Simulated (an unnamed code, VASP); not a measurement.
# NaYBe: VASP beside the unnamed code

```
Na Be Y
1.0
     5.17362    0.00000    0.00000
    -2.58681    4.48048    0.00000
     0.00000    0.00000    5.88982
Na Be Y
2 2 2
Direct
  0.00000 0.00000 0.00000
  0.00000 0.00000 0.50000
  0.33333 0.66667 0.75000
  0.66667 0.33333 0.25000
  0.33333 0.66667 0.25000
  0.66667 0.33333 0.75000
```

Alike in both runs: functional PBE; k mesh 10 × 10 × 4; no spin polarisation.

The unnamed code relaxed the structure, and its values are those at the end. VASP's run is a single point on that final structure, the one shown.

|  | VASP | unnamed code |
| --- | --- | --- |
| version | VASP 6.6.1 | unnamed code |
| potentials or method | VASP PAW PBE potentials, release 64 (Na_pv, Be, Y_sv) | PAW plane waves |
| plane-wave cutoff (eV) | 520 | 420 |
| occupations | fermi-dirac, width 0.1 eV | fermi-dirac |
| valence electrons in the cell | 40 | 44 |

|  | VASP | unnamed code | unnamed code less VASP |
| --- | --- | --- | --- |
| pressure (GPa) | 0.0 | 0.0 | +0.01 |

The two sets of potentials don't hold the same shells in valence. The unnamed code warned: «structure_snapped_to_symmetry».

How long it took:

- unnamed code: 89 s of wall time on 2 threads of an Arm Neoverse V2, started by `dft run input.yaml --threads 2 --pin off --max-ram 3584MiB --backend cpu --events-out ev --progress --plain --runs-dir out`.

Each run was timed once on a shared host, so it is rough. The unnamed code's time covers its whole relaxation, of 17 steps. The unnamed code was a development build. These times show the scale of the cost.
